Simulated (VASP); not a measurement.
A cell of MnSb (NiAs type) near equilibrium:

```yaml
crystal:
  lattice:
    - [1.98900, -3.44506, 0.00000]
    - [1.98900, 3.44506, 0.00000]
    - [0.00000, 0.00000, 5.43794]
  atoms:
    - { symbol: Mn, position: [0.00000, 0.00000, 0.50000], spin: 2.8 }
    - { symbol: Mn, position: [0.00000, 0.00000, 0.00000], spin: 2.8 }
    - { symbol: Sb, position: [0.33333, 0.66667, 0.25000], spin: -0.1 }
    - { symbol: Sb, position: [0.66667, 0.33333, 0.75000], spin: -0.1 }
```

Computed with PBEsol GGA, VASP's PBE PAW potentials (set 64) (plane waves; VASP).

| run | ΔE (meV/atom) | σxx | σyy | σzz | largest shear component, with its sign (GPa) | largest force (eV/Å) | moment (μB) |
|---|---|---|---|---|---|---|---|
| as it is | 0.0 | 0.27 | 0.27 | 0.34 | 0.00 | 0.000 | 5.58 |
| after one change | 1.4 | -1.33 | -1.33 | -0.91 | 0.00 | 0.000 | 5.94 |
Stress is in GPa, positive when the cell is compressed.

**Question.** What was changed between the two runs?
A) isotropic strain of +1.0 %
B) atom 2 (Mn) moved by -0.075 Å along y
C) uniaxial strain of +4.0 % along z
D) atom 3 (Sb) moved by -0.025 Å along x

**Answer.** A, isotropic strain of +1.0 %

The compound is MnSb in the NiAs type structure. The spin order is the one that the start imposed; others were not tried in this run.
